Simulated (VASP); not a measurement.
Write the native input for VASP 6.6.1 that does the following.

- Task: single point
- Functional: PBE
- Potentials or basis: VASP PAW PBE potentials, release 64 (Pt, Se, S)
- Cutoff: 520 eV
- k mesh: 12 × 12 × 10
- Occupations: gaussian, width 0.1 eV
- Spin: no spin polarisation
- Dipole correction: no
- Further INCAR settings: ALGO = Fast; EDIFF = 1e-06; NBANDS = 24

The structure of Pt2SeS lies in POSCAR:

```
Pt2SeS
1.0
    4.5954913173      0.0000000000      0.0000000000
   -2.2977456586      3.9798122237      0.0000000000
    0.0000000000      0.0000000000      4.9352611809
Pt Se S
2 1 1
Direct
    0.3333333333      0.6666666667      0.0000000000
    0.6666666667      0.3333333333      0.0000000000
    0.0000000000      0.0000000000      0.0000000000
    0.0000000000      0.0000000000      0.5000000000
```

The cell was built by a generator and needn't be a form met in nature.

The cell isn't the ideal one: species swapped into the Na2LiN type (P6/mmm, No. 191).

These files were run (other wordings do the same):

INCAR

```
SYSTEM = Pt2SeS
PREC     = Accurate       ! precision mode
ENCUT    = 520            ! plane-wave cutoff, eV
EDIFF    = 1E-6           ! SCF threshold, eV
ISMEAR   = 0              ! smearing method
SIGMA    = 0.1            ! smearing width, eV
LREAL    = .FALSE.        ! projectors in reciprocal space
LASPH    = .TRUE.         ! aspherical terms in the spheres
NELM     = 100            ! most SCF steps
ALGO     = Fast           ! electronic algorithm
ISIF     = 2              ! what is computed and relaxed
LWAVE    = .FALSE.        ! write WAVECAR
LCHARG   = .FALSE.        ! write CHGCAR
GGA      = PE             ! functional
NBANDS   = 24             ! bands
```

KPOINTS

```
Automatic mesh
0
G
  12 12 10
  0 0 0
```

Potentials or basis: VASP PAW PBE potentials, release 64 (Pt, Se, S).

Command:

```bash
$ cat potpaw_PBE.64/Pt/POTCAR potpaw_PBE.64/Se/POTCAR potpaw_PBE.64/S/POTCAR > POTCAR
$ mpirun -np 1 vasp_std > vasp.out
```

It gave:

```
Pressure               : -0.1 GPa
Band gap on the k mesh : none (metal or under the smearing width)
```

It took 2.3 min on 1 thread of AMD EPYC 9R45 96-Core Processor (Zen 5), with other jobs on the host, peak memory 0.37 GiB.
